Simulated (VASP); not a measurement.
# Si3Sn (P1) in VASP: a series of runs, part 2 of 2

VASP 6.6.1. Earlier steps stand in the parts before.

## 3. Single point, PBEsol

File INCAR:

```
SYSTEM = Si3Sn
PREC     = Accurate       ! precision mode
ENCUT    = 520            ! plane-wave cutoff, eV
EDIFF    = 1E-6           ! SCF threshold, eV
ISMEAR   = -1             ! smearing method
SIGMA    = 0.086          ! smearing width, eV
LREAL    = .FALSE.        ! projectors in reciprocal space
LASPH    = .TRUE.         ! aspherical terms in the spheres
NELM     = 60             ! most SCF steps
ALGO     = Normal         ! electronic algorithm
ISIF     = 2              ! what is computed and relaxed
LWAVE    = .FALSE.        ! write WAVECAR
LCHARG   = .FALSE.        ! write CHGCAR
GGA      = PS             ! functional
NBANDS   = 21             ! bands
```

File KPOINTS:

```
Automatic mesh
0
G
  4 4 4
  0 0 0
```

File POSCAR:

```
Si3Sn
1.0
    2.0239181879      1.1685097106      6.6336726392
   -2.0239181879      1.1685097106      6.6336726392
    0.0000000000     -2.3370194212      6.6336726392
Si Sn
3 1
Direct
    0.9831610945      0.0072249070      0.0256329320
    0.5234393979      0.4923674897      0.4777102844
    0.3849926095      0.4007723975      0.3579546808
    0.8713291252      0.8692539425      0.8784964293
```

Potentials or basis: VASP PAW PBE potentials, release 64 (Si, Sn_d).

Launch:

```console
cat potpaw_PBE.64/Si/POTCAR potpaw_PBE.64/Sn_d/POTCAR > POTCAR
mpirun -np 1 vasp_std > vasp.out
```

OUTCAR:

```text
SYSTEM = Si3Sn
   PREC = Accurate
   ENCUT = 520
   EDIFF = 1E-6
   ISMEAR = -1
   LREAL = .FALSE.
   LASPH = .TRUE.
   NELM = 60
   ISIF = 2
   GGA = PS

 ion  position               nearest neighbor table
   1  0.983  0.007  0.026-   3 2.40   3 2.43   3 2.63   4 2.63
   2  0.523  0.492  0.478-   3 2.32   4 2.40   4 2.48   4 2.57
   3  0.385  0.401  0.358-   2 2.32   1 2.40   1 2.43   1 2.63
   4  0.871  0.869  0.878-   2 2.40   2 2.48   2 2.57   1 2.63

  LATTYP: Found a trigonal (rhomboedric) cell.
 ALAT       =     7.0332974101
 COS(alpha) =     0.8343856604

  Lattice vectors:

 A1 = (   2.0239181879,   1.1685097106,   6.6336726392)
 A2 = (  -2.0239181879,   1.1685097106,   6.6336726392)
 A3 = (   0.0000000000,  -2.3370194212,   6.6336726392)

Analysis of symmetry for initial positions (statically):
=====================================================================
 Subroutine PRICEL returns:
 Original cell was already a primitive cell.

 Routine SETGRP: Setting up the symmetry group for a
 trigonal (rhombohedral) supercell.

 Subroutine GETGRP returns: Found  1 space group operations
 (whereof  1 operations were pure point group operations)
 out of a pool of 12 trial point group operations.

The static configuration has the point symmetry C_1 .

Analysis of symmetry for dynamics (positions and initial velocities):
=====================================================================
 Subroutine PRICEL returns:
 Original cell was already a primitive cell.

 Routine SETGRP: Setting up the symmetry group for a
 trigonal (rhombohedral) supercell.

 Subroutine GETGRP returns: Found  1 space group operations
 (whereof  1 operations were pure point group operations)
 out of a pool of 12 trial point group operations.

The dynamic configuration has the point symmetry C_1 .
[... 119 lines left out ...]
   EFERMI_NEDOS =   21; number of points for ismear=-14 and -15
   IALGO  =     38    algorithm
   IMIX   =      4    mixing-type and parameters
     AMIX     =   0.40;   BMIX     =  1.00
     AMIX_MAG =   1.60;   BMIX_MAG =  1.00
  volume/ion in A,a.u.               =      23.53       158.81
  Fermi-wavevector in a.u.,A,eV,Ry     =   1.066160  2.014750 15.465706  1.136697
  Thomas-Fermi vector in A             =   2.201735
   LORBIT       =      0    0 simple, 1 ext, 2 COOP (PROOUT), +10 PAW based schemes
   GGA     = PS    functional components
   LHFCALC =     F    Hartree Fock is set to
   AEXX    =    0.0000 exact exchange contribution
   IVDW    =     0    specifies the selected vdW correction
   LEPSILON=     F    determine dielectric tensor
   LRPA    =     F    only Hartree local field effects (RPA)
 non-spin polarized calculation
  energy-cutoff  :      520.00
  volume of cell :       94.13
 maximum number of plane-waves:      2574
 NGX is ok and might be reduce to    54
   NGX = 27   NGY = 27   NGZ = 27

 number of electron      25.9999998 magnetization

 Free energy of the ion-electron system (eV)
  ---------------------------------------------------
  ext. energy  EPLUGINS =         0.00000000
  ---------------------------------------------------
  free energy    TOTEN  =       -20.46516795 eV

  energy without entropy =      -20.45600052  energy(sigma->0) =      -20.46058423

 E-fermi :   6.0697     XC(G=0):  -9.4120

 val. band max:        6.0542337446   @ k =   0.0000   0.0000   0.0000
 cond. band min:       6.1425374153   @ k =   0.5000   0.5000   0.0000
 fundamental gap:      0.0883036707
 Fermi energy:         6.0696841590

 k-point     1 :       0.0000    0.0000    0.0000
  band No.  band energies     occupation
      1     -15.5473      2.00000
      2     -15.5224      2.00000
      3     -15.5025      2.00000
      4     -15.4525      2.00000
      5     -15.4485      2.00000
      6      -5.9101      2.00000
[... 565 lines left out ...]
     20      11.1534      0.00000
     21      11.4101      0.00000

 [... further k-points ...]

------------------------ aborting loop because EDIFF is reached ----------------------------------------

  FORCE on cell =-STRESS in cart. coord.  units (eV):
  Direction    XX          YY          ZZ          XY          YZ          ZX
  --------------------------------------------------------------------------------------
  -------------------------------------------------------------------------------------
  Total        0.2578630      1.7110008     -0.5861126     -0.6367383      0.4342131      0.2427744
  in kB        4.3890343     29.1226065     -9.9761060    -10.8377967      7.3906558      4.1322146
  external PRESSURE =       7.8451783 kB  Pullay stress =       0.0000000 kB

 VOLUME and BASIS-vectors are now :
 -----------------------------------------------------------------------------
  energy-cutoff  :      520.00
  volume of cell :       94.13
      direct lattice vectors                 reciprocal lattice vectors
     2.023918188  1.168509711  6.633672639     0.247045559  0.142631820  0.050248686
    -2.023918188  1.168509711  6.633672639    -0.247045559  0.142631820  0.050248686
     0.000000000 -2.337019421  6.633672639     0.000000000 -0.285263640  0.050248686

 POSITION                                       TOTAL-FORCE (eV/Angst)
 -----------------------------------------------------------------------------------
      1.97522      1.09737      6.73994         0.191363      1.089788      0.554452
      0.06289      0.07056      9.90750        -0.654323     -1.243220     -0.731928
     -0.03194      0.08163      7.58706        -0.131277     -1.078412     -0.938459
      0.00420     -0.01918     17.37412         0.594237      1.231844      1.115935
 -----------------------------------------------------------------------------------
    total drift:                                0.000023      0.000005     -0.000427

  FREE ENERGIE OF THE ION-ELECTRON SYSTEM (eV)
  ---------------------------------------------------
  free  energy   TOTEN  =       -20.4651679469 eV

  energy  without entropy=      -20.4560005197  energy(sigma->0) =      -20.46058423
```

OSZICAR:

```text
N       E                     dE             d eps       ncg     rms          rms(c)
DAV:   1     0.161169420532E+03    0.16117E+03   -0.11783E+04  1552   0.133E+03
DAV:   2    -0.293121819447E+01   -0.16410E+03   -0.15645E+03  1566   0.350E+02
DAV:   3    -0.203576704100E+02   -0.17426E+02   -0.17082E+02  1821   0.964E+01
DAV:   4    -0.209106325003E+02   -0.55296E+00   -0.55174E+00  1897   0.178E+01
DAV:   5    -0.209255874440E+02   -0.14955E-01   -0.14954E-01  1998   0.314E+00    0.636E+00
DAV:   6    -0.205802191448E+02    0.34537E+00   -0.30692E-01  2017   0.429E+00    0.373E+00
DAV:   7    -0.204656764241E+02    0.11454E+00   -0.29894E-01  1763   0.298E+00    0.627E-01
DAV:   8    -0.204644415849E+02    0.12348E-02   -0.26472E-02  1925   0.119E+00    0.260E-01
DAV:   9    -0.204650087179E+02   -0.56713E-03   -0.32765E-03  1745   0.280E-01    0.878E-02
DAV:  10    -0.204651061044E+02   -0.97386E-04   -0.17791E-04  1881   0.735E-02    0.497E-02
DAV:  11    -0.204651674497E+02   -0.61345E-04   -0.62299E-05  1725   0.394E-02    0.879E-03
DAV:  12    -0.204651679469E+02   -0.49720E-06   -0.48973E-06  1845   0.141E-02
   1 F= -.20465168E+02 E0= -.20460584E+02  d E =-.916743E-02
```

stdout:

```text
POSCAR found type information on POSCAR SiSn
 POSCAR found :  2 types and       4 ions
 scaLAPACK will be used
 -----------------------------------------------------------------------------
|                                                                             |
|                                                                             |
|     You enforced a specific xc type in the INCAR file but a different       |
|     I HOPE YOU KNOW WHAT YOU ARE DOING!                                     |
|                                                                             |
 -----------------------------------------------------------------------------

 LDA part: xc-table for (Slater+PW92), standard interpolation
 POSCAR, INCAR and KPOINTS ok, starting setup
 FFT: planning ... GRIDC
 FFT: planning ... GRID_SOFT
 FFT: planning ... GRID
 WAVECAR not read
 entering main loop
```

Wall time 1.8 min (1 thread of Intel Xeon Platinum 8488C (Sapphire Rapids), shared host); peak memory 0.41 GiB.

Results:

```
Free energy            : -20.4652 eV
Pressure               : 0.8 GPa
Largest force          : 1.765 eV/Å
Band gap on the k mesh : 0.09 eV, indirect (least direct gap 0.54 eV)
```

Forces in eV/Å, atoms in the order of the input:
```
Si   0.191  1.090  0.554
Si  -0.654 -1.243 -0.732
Si  -0.131 -1.078 -0.938
Sn   0.594  1.232  1.116
```

Caveat: the k mesh is coarse (spacing up to 0.45 Å⁻¹), so the values aren't converged; the PAW data sets were made with another functional, which shifts forces and pressure a little; spin-orbit coupling is left out, which moves the levels of the heavy elements. Expect the measured gap to be larger: semilocal functionals such as PBEsol lack the derivative discontinuity.

## 4. Single point, PBEsol

File INCAR:

```
PREC = Accurate ; ENCUT = 520
EDIFF = 1E-6 ; ISMEAR = -1
SIGMA = 0.086 ; LREAL = False
LASPH = True ; NELM = 100
ALGO = Normal ; ISIF = 2
LWAVE = False ; LCHARG = False
GGA = PS ; NBANDS = 21
```

File KPOINTS:

```
Automatic mesh
0
Gamma
  4 4 4
```

File POSCAR:

```
Si3Sn
1.0
    2.0239181879      1.1685097106      6.6336726392
   -2.0239181879      1.1685097106      6.6336726392
    0.0000000000     -2.3370194212      6.6336726392
Si Sn
3 1
Direct
    0.9974733272      0.0216675798      0.0048870138
    0.4989235614      0.4844832544      0.5050725737
    0.3639909817      0.3966543573      0.3777291951
    0.8787118017      0.8686763170      0.8722529075
```

Launch:

```console
cat potpaw_PBE.64/Si/POTCAR potpaw_PBE.64/Sn_d/POTCAR > POTCAR
mpirun -np 1 vasp_std > vasp.out
```

Wall time 1.9 min (1 thread of Intel Xeon Platinum 8488C (Sapphire Rapids), shared host); peak memory 0.41 GiB.

It converged, with:

```
Free energy            : -20.6830 eV
Pressure               : 0.1 GPa
Largest force          : 1.118 eV/Å
Band gap on the k mesh : 0.21 eV, indirect (least direct gap 0.58 eV)
```

Forces on the atoms (eV/Å):
```
Si  -0.136 -0.046 -0.083
Si  -0.169  0.425 -0.409
Si   0.207  0.025 -0.545
Sn   0.098 -0.405  1.037
```

Stress tensor (GPa, compression positive):
```
 1.66 -0.32  0.23
-0.32  0.36 -0.40
 0.23 -0.40 -1.74
```

Levels at points of the mesh, in eV from the valence-band top:
```
           k point  band 10  band 11  band 12  band 13  band 14  band 15  band 16  band 17
(0.00, 0.00, 0.00)    -1.51    -0.31    -0.14     0.00     0.58     1.66     2.12     2.14
(0.50, 0.00, 0.00)    -3.65    -3.48    -2.65    -2.11     0.76     1.58     3.76     4.01
(0.00, 0.50, 0.00)    -3.72    -3.40    -2.62    -2.09     0.84     1.60     3.72     3.98
(0.00, 0.00, 0.50)    -3.67    -3.46    -2.63    -2.15     0.80     1.52     3.77     4.02
(0.50, 0.50, 0.00)    -3.04    -3.01    -1.46    -1.30     0.24     0.49     0.91     3.03
(0.50, 0.00, 0.50)    -3.07    -3.02    -1.39    -1.32     0.26     0.52     0.91     3.10
(0.00, 0.50, 0.50)    -3.04    -3.01    -1.46    -1.30     0.21     0.46     0.95     3.04
(0.50, 0.50, 0.50)    -1.38    -1.30    -0.70    -0.50     0.66     1.62     2.72     2.85
```

Caveat: the k mesh is coarse (spacing up to 0.45 Å⁻¹), so the values aren't converged; the PAW data sets were made with another functional, which shifts forces and pressure a little; spin-orbit coupling is left out, which moves the levels of the heavy elements.
